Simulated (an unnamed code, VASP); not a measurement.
# TiO2 in two plane-wave programs, part 2 of 2

Wanted: the spread between two codes on one cell, functional and k mesh. The structure shown is the start of the unnamed-code relaxation below; VASP solves that cell, so the two are compared at the walk's first step.

VASP 6.6.1 and the unnamed code.

So far. Step 3 (VASP: single point, PBE, start cell, pair 1): The run ends at a pressure of 0.93 GPa, with forces up to 0.85 eV/Å.

## 4. Comparison

Known differences besides the potentials themselves: fixed occupations in the unnamed code, narrow Gaussian smearing in VASP; the unnamed code cuts the interaction across the vacuum, VASP repeats the sheet with a dipole correction (LDIPOL); the cutoff is 420 eV in the unnamed code and 520 eV in VASP. Total energies have different zeros and are not compared.

Forces (eV/Å; atoms numbered as in POSCAR):

| atom | unnamed code x, y, z | VASP x, y, z |
| --- | --- | --- |
| Ti1 | 0.000, 0.000, 0.000 | 0.000, 0.000, 0.000 |
| Ti2 | 0.000, 0.000, -0.381 | 0.000, 0.000, -0.298 |
| Ti3 | 0.000, 0.000, 0.381 | 0.000, 0.000, 0.298 |
| O4 | -0.235, 0.688, 0.293 | -0.221, 0.735, 0.367 |
| O5 | -0.479, -0.548, 0.293 | -0.526, -0.559, 0.367 |
| O6 | 0.714, -0.141, 0.293 | 0.747, -0.176, 0.367 |
| O7 | -0.714, -0.141, -0.293 | -0.747, -0.176, -0.367 |
| O8 | 0.479, -0.548, -0.293 | 0.526, -0.559, -0.367 |
| O9 | 0.235, 0.688, -0.293 | 0.221, 0.735, -0.367 |

The forces differ by 47 meV/Å r.m.s., which is 11.6 % of the r.m.s. force of 0.409 eV/Å (both taken over all components). Where the cell holds vacuum, a pressure given here is an average over it and none of the material.

## 5. The unnamed code: relaxation, PBE

The two programs are compared at the cell with which this relaxation starts, whose forces are those of its first step. This pair takes another cell of the material, with 3 atoms against 9 for the pair before.

The structure compared here is the start of the unnamed-code relaxation; VASP solves that cell, so the two are compared at the walk's first step.

input.yaml reads:

```yaml
crystal:
  lattice:
    - [2.8820051933, 0.0, 0.0]
    - [-1.4410025967, 2.4958897113, 0.0]
    - [0.0, 0.0, 28.7]
  atoms:
    - { symbol: Ti, position: [0.3333333333, 0.6666666667, 0.3484320557] }
    - { symbol: O, position: [0.6225942065, 0.2451884129, 0.3876845417] }
    - { symbol: O, position: [0.7107391269, 0.4214782538, 0.3091795698] }
  periodic: [true, true, false]
kpoints:
  mp_grid: { grid: [12, 12, 1] }
hamiltonian:
  xc: pbe
scf:
  occupations: { method: fixed }
output:
  forces: true
  stress: true
  eigenvalues: true
  write_density: true
  write_potential: true
  elf: true
  volumetric_format: npy
relax:
  adjacent_minimum: "off"
  f_tol: 0.002
  max_steps: 120
  cell: { stress_2d_tol: 0.005 }
```

Launch:

```sh
$ dft run input.yaml --threads 8 --pin off --max-ram 14336MiB --backend cpu --events-out ev --progress --plain --runs-dir out
```

Numbers of over 12 decimals in the logs are rounded to 6 here.

The program printed:

```text
[...]
Crystal: 3 atoms, lattice volume = 206.444 Å³
Basis set: ecut = 420 eV, 4055 PW (Γ), exchange–correlation on 40×40×384 points (8 copies of the dense FFT grid, shifted against one another)
Bands: 16, of which v1, the nominal top of the filled ones, is band 12 counted from 1 (11 counted from 0)
Symmetry: 2 space group operations
[...]
k-points: 43 of 144 (time reversal used)
[...]
--- Relaxed structure (15 steps of the walk, 14 accepted, 3 SCFs on fresh bases) ---
[...]
cell:  # Å, volume = 222.1166 Å³
    - [2.989402, 2.9943352990993644e-11, 0]
    - [-1.494701, 2.588897, 0]
    - [0, 0, 28.7]
  atoms:
    - { symbol: Ti, position: [0.222223, 0.444446, 0.348432] }
    - { symbol: O, position: [0.555555, 0.111110, 0.382050] }
    - { symbol: O, position: [0.888889, 0.777777, 0.314814] }
[key lines of the parts left out:]
SCF converged after 8 iterations
Free energy (F): -3638.318378 eV
Fermi energy:    -8.307758 eV
P = ½ c Tr σ = 0.0002 N/m
```

Elapsed: 61 s, on 8 threads of Arm Neoverse V1, shared host; peak memory 0.68 GiB.

## 6. VASP: single point, PBE, start cell, pair 2

The same cell, functional and mesh now go to VASP, with its own data sets.

INCAR reads:

```
SYSTEM = TiO2
PREC = Accurate
ENCUT = 520
EDIFF = 1E-06
NELM = 120
ISMEAR = 0
SIGMA = 0.01
LREAL = .FALSE.
ALGO = Normal
GGA = PE
NBANDS = 18
LASPH = .TRUE.
LORBIT = 11
LWAVE = .FALSE.
LCHARG = .FALSE.
ISIF = 2
LDIPOL = .TRUE.
IDIPOL = 3
DIPOL = 0.5 0.5 0.348
LVHAR = .TRUE.
GGA_COMPAT = .FALSE.
EFERMI = MIDGAP
NELMDL = -8
KPAR = 2
```

POSCAR reads:

```
TiO2
1.0
    2.8820050000      0.0000000000      0.0000000000
   -1.4410030000      2.4958900000      0.0000000000
    0.0000000000      0.0000000000     28.7000000000
Ti O
1 2
Direct
    0.3333333154      0.6666663996      0.3484320557
    0.6225942604      0.2451882895      0.3876845296
    0.7107391706      0.4214781100      0.3091795819
```

KPOINTS reads:

```
Automatic mesh
0
Gamma
12 12 1
0 0 0
```

PAW data sets: Ti_sv and O (PBE family, release 64).

Launch:

```sh
$ mpirun -np 2 vasp_std
```

The program printed:

```text
[banner, memory and clock lines left out]
running    2 mpi-ranks, on    1 nodes
[...]
LDA part: xc-table for (Slater+PW92), standard interpolation
 POSCAR, INCAR and KPOINTS ok, starting setup
[...]
entering main loop
       N       E                     dE             d eps       ncg     rms          rms(c)
DAV:   1     0.228926377363E+03    0.22893E+03   -0.11922E+04  1900   0.107E+03
DAV:   2     0.163766488809E+01   -0.22729E+03   -0.21855E+03  2136   0.298E+02
DAV:   3    -0.317154692373E+02   -0.33353E+02   -0.33227E+02  2388   0.118E+02
DAV:   4    -0.330368251545E+02   -0.13214E+01   -0.13187E+01  2202   0.223E+01
[...]
DAV:  26    -0.252588672801E+02   -0.40866E-05   -0.18850E-07  1270   0.262E-03    0.613E-04
DAV:  27    -0.252588693586E+02   -0.20785E-05   -0.57999E-08  1126   0.150E-03    0.192E-04
DAV:  28    -0.252588701496E+02   -0.79101E-06   -0.17464E-08  1044   0.696E-04
   1 F= -.25258870E+02 E0= -.25258870E+02  d E =0.000000E+00
```

Parts of OUTCAR (step 6):

```text
  Total        1.4060363      1.6487962     -0.4622266     -0.0000003     -0.3371192      0.0000001
  in kB       10.9120176     12.7960368     -3.5872648     -0.0000026     -2.6163268      0.0000005
  external PRESSURE =       6.7069299 kB  Pullay stress =       0.0000000 kB

 POSITION                                       TOTAL-FORCE (eV/Angst)
 -----------------------------------------------------------------------------------
     -0.00000      1.66393     10.00000         0.000000     -0.676172     -0.207633
      1.44100      0.61196     11.12655        -0.000000      0.188256     -0.077995
      1.44100      1.05196      8.87345        -0.000000      0.487916      0.285628
 -----------------------------------------------------------------------------------
    total drift:                               -0.001357     -0.000009     -0.000150

  FREE ENERGIE OF THE ION-ELECTRON SYSTEM (eV)
  ---------------------------------------------------
  free  energy   TOTEN  =       -25.2588701496 eV

  energy  without entropy=      -25.2588701496  energy(sigma->0) =      -25.25887015

[... 3 further parts left out ...]
[key lines of the parts left out:]
E-fermi :  -5.6763
```

The run ends at a pressure of 0.67 GPa, with forces up to 0.71 eV/Å.

## 7. Differences

Forces (eV/Å; atoms numbered as in POSCAR):

| atom | unnamed code x, y, z | VASP x, y, z |
| --- | --- | --- |
| Ti1 | 0.000, -0.645, -0.200 | 0.000, -0.676, -0.208 |
| O2 | 0.000, 0.134, -0.161 | 0.000, 0.188, -0.078 |
| O3 | 0.000, 0.511, 0.362 | 0.000, 0.488, 0.286 |

The forces differ by 44 meV/Å r.m.s., which is 14.2 % of the r.m.s. force of 0.309 eV/Å (both taken over all components). Where the cell holds vacuum, a pressure given here is an average over it and none of the material.

## 8. The unnamed code: relaxation, PBE

The two programs are compared at the cell with which this relaxation starts, whose forces are those of its first step.

The structure compared here is the start of the unnamed-code relaxation; VASP solves that cell, so the two are compared at the walk's first step.

input.yaml, the sections that differ from step 5:

```yaml
crystal:
  lattice:
    - [2.8820051933, 0.0, 0.0]
    - [-1.4410025967, 2.4958897113, 0.0]
    - [0.0, 0.0, 28.7]
  atoms:
    - { symbol: Ti, position: [0.3333333333, 0.6666666667, 0.3484320557] }
    - { symbol: O, position: [0.6358143131, 0.2464002026, 0.3876845417] }
    - { symbol: O, position: [0.6975190202, 0.420266464, 0.3091795698] }
  periodic: [true, true, false]
# kpoints, hamiltonian, scf, output, relax: as in step 5
```

Launch:

```sh
$ dft run input.yaml --threads 8 --pin off --max-ram 14336MiB --backend cpu --events-out ev --progress --plain --runs-dir out
```

The program printed:

```text
[...]
Crystal: 3 atoms, lattice volume = 206.444 Å³
Basis set: ecut = 420 eV, 4055 PW (Γ), exchange–correlation on 40×40×384 points (8 copies of the dense FFT grid, shifted against one another)
Bands: 16, of which v1, the nominal top of the filled ones, is band 12 counted from 1 (11 counted from 0)
Symmetry: 1 space group operations
[...]
k-points: 74 of 144 (time reversal used)
[...]
--- Relaxed structure (16 steps of the walk, 15 accepted, 3 SCFs on fresh bases) ---
[...]
cell:  # Å, volume = 222.1173 Å³
    - [2.989406, -2.7771318185314743e-7, 0]
    - [-1.494703, 2.588902, 0]
    - [0, 0, 28.7]
  atoms:
    - { symbol: Ti, position: [0.222220, 0.444443, 0.348432] }
    - { symbol: O, position: [0.555556, 0.111112, 0.382050] }
    - { symbol: O, position: [0.888890, 0.777779, 0.314814] }
[key lines of the parts left out:]
SCF converged after 10 iterations
Free energy (F): -3638.318377 eV
Fermi energy:    -8.307748 eV
P = ½ c Tr σ = -0.0001 N/m
```

It took 1.7 min on 8 threads of Arm Neoverse V1, shared host; peak memory 0.76 GiB.

## 9. VASP: single point, PBE, start cell, pair 3

The same cell, functional and mesh now go to VASP, with its own data sets.

INCAR is that of step 6.

POSCAR reads:

```
TiO2
1.0
    2.8820050000      0.0000000000      0.0000000000
   -1.4410030000      2.4958900000      0.0000000000
    0.0000000000      0.0000000000     28.7000000000
Ti O
1 2
Direct
    0.3333333154      0.6666663996      0.3484320557
    0.6358144922      0.2464002821      0.3876845296
    0.6975190235      0.4202665182      0.3091795819
```

KPOINTS is that of step 6.

Launch:

```sh
$ mpirun -np 2 vasp_std
```

The program printed:

```text
[... set-up lines as in an earlier step ...]
 entering main loop
       N       E                     dE             d eps       ncg     rms          rms(c)
DAV:   1     0.228662296588E+03    0.22866E+03   -0.11869E+04  3272   0.107E+03
DAV:   2     0.316762962304E+01   -0.22549E+03   -0.21835E+03  3606   0.295E+02
DAV:   3    -0.316421177737E+02   -0.34810E+02   -0.34671E+02  4118   0.120E+02
DAV:   4    -0.330311749356E+02   -0.13891E+01   -0.13860E+01  3806   0.227E+01
[...]
DAV:  26    -0.252589743291E+02   -0.39376E-05   -0.18975E-07  2096   0.258E-03    0.596E-04
DAV:  27    -0.252589766619E+02   -0.23328E-05   -0.72864E-08  1982   0.150E-03    0.213E-04
DAV:  28    -0.252589776291E+02   -0.96722E-06   -0.17612E-08  1814   0.736E-04
   1 F= -.25258978E+02 E0= -.25258978E+02  d E =0.000000E+00
```

OUTCAR, selected parts (step 9):

```text
  Total        1.4171242      1.6387349     -0.4625205     -0.0181963     -0.3342080      0.0618984
  in kB       10.9980687     12.7179533     -3.5895457     -0.1412185     -2.5937333      0.4803837
  external PRESSURE =       6.7088254 kB  Pullay stress =       0.0000000 kB

 POSITION                                       TOTAL-FORCE (eV/Angst)
 -----------------------------------------------------------------------------------
     -0.00000      1.66393     10.00000        -0.195796     -0.635133     -0.182395
      1.47736      0.61499     11.12655         0.125202      0.169231     -0.090899
      1.40465      1.04894      8.87345         0.070594      0.465902      0.273294
 -----------------------------------------------------------------------------------
    total drift:                               -0.000016     -0.000034     -0.000120

  FREE ENERGIE OF THE ION-ELECTRON SYSTEM (eV)
  ---------------------------------------------------
  free  energy   TOTEN  =       -25.2589776291 eV

  energy  without entropy=      -25.2589776291  energy(sigma->0) =      -25.25897763

[... 1 part as in an earlier step ...]

[... 2 further parts left out ...]
[key lines of the parts left out:]
E-fermi :  -5.6749
```

The run ends at a pressure of 0.67 GPa, with forces up to 0.69 eV/Å.

## 10. Comparison

Forces (eV/Å; atoms numbered as in POSCAR):

| atom | unnamed code x, y, z | VASP x, y, z |
| --- | --- | --- |
| Ti1 | -0.185, -0.605, -0.176 | -0.196, -0.635, -0.182 |
| O2 | 0.127, 0.116, -0.174 | 0.125, 0.169, -0.091 |
| O3 | 0.059, 0.489, 0.350 | 0.071, 0.466, 0.273 |

The forces differ by 44 meV/Å r.m.s., which is 14.5 % of the r.m.s. force of 0.303 eV/Å (both taken over all components). Where the cell holds vacuum, a pressure given here is an average over it and none of the material.

## 11. Outcome

| Quantity | Value |
| --- | --- |
| r.m.s. force difference (single point, PBE, start cell, pair 1) | 12 % of the r.m.s. force |
| r.m.s. force difference (single point, PBE, start cell, pair 2) | 14 % of the r.m.s. force |
| r.m.s. force difference (single point, PBE, start cell, pair 3) | 14 % of the r.m.s. force |

What this shows: The r.m.s. force difference is 14 % of the r.m.s. force (single point, PBE, start cell, pair 3), beyond the 3 % picked in this series as the mark of a large difference. What causes the difference of the single point, PBE, start cell, pair 1 pair stays open here. What causes the difference of the single point, PBE, start cell, pair 2 pair stays open here. What causes the difference of the single point, PBE, start cell, pair 3 pair stays open here. 8 further pairs of this series are not shown here. Such differences can come from data sets, numerical settings and the points named under the comparisons, not from the functional's error against experiment.

[Lines on the potential files, build, host, timing and source positions are cut from VASP's logs without a mark.]

[Logs are printed without paths, hosts, clocks, repeated set-up lines and the standing remarks that a program may print on its own settings, such as how far it seeks lower states.]

[Hosts, paths, dates, database ids (printed as entryN), source tags and the programs' standing remarks are cut or masked in the printed files.]

[VASP runs that did not converge can be left out without a line of their own.]
